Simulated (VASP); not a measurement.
Runs of VASP 6.6.1 on La2Mg3. All rows change the cell; the cell of one of them follows. Symmetry: Pm-3m, No. 221, cubic system. Conventional cell: a = 4.117 Å, b = 4.117 Å, c = 4.117 Å, α = 90.00°, β = 90.00°, γ = 90.00°. Around La (site symmetry m-3m) lie 12 Mg at 2.91 Å. La (site symmetry m-3m) has 6 Mg at 2.06 Å as nearest neighbours. Mg (site symmetry 4/mmm) has 2 La at 2.06 Å as nearest neighbours. The cell was built by a generator and needn't be a form met in nature.

```tsv
task	cell	k mesh	cutoff (eV)	mesh quality	gap on the mesh (eV)	pressure (GPa)	relaxed volume (Å³/atom)
single point	random cell by space group and Wyckoff sites (Pm-3m, No. 221)	4 × 4 × 4	520	coarse	none	147.2	-
relaxation of cell and atoms	relaxed from: random cell by space group and Wyckoff sites (Pm-3m, No. 221)	8 × 8 × 8	600	not flagged	none	0.0	(a)
single point	random cell by space group and Wyckoff sites (Pm-3m, No. 221)	8 × 8 × 8	520	not flagged	none	0.0	-
relaxation of cell and atoms	relaxed from: random cell by space group and Wyckoff sites (Pm-3m, No. 221)	4 × 4 × 4	600	coarse	none	0.1	36.32
```

Alike in all rows: level PBE; potentials or basis VASP PAW PBE potentials, release 64 (La, Mg); no spin polarisation; smearing gaussian 0.1 eV.

Question: Estimate the missing entries.

Answer: (a) 36.55.

Caveats: some runs use coarse meshes; the pressure on the cell as given is tens of GPa (some runs); the volume moved by over 15 % at a fixed basis, so the end points are rough (some runs).

A k mesh can miss the band edges, and the runs leave out spin-orbit coupling on La.

A gap of «none» marks a metal or a gap under the smearing width.

Wall times with 5 atoms in the input: PBE single point (2 runs), 27 s to 2.8 min each; PBE cell relaxation (2 runs), 4.5 to 4.7 min each. They ran on one MPI rank of Intel Xeon Platinum 8375C (Ice Lake). Launch command: `mpirun -np 1 vasp_std > vasp.out`. Each time covers all that its run computed. The hosts were shared, so the times are rough.
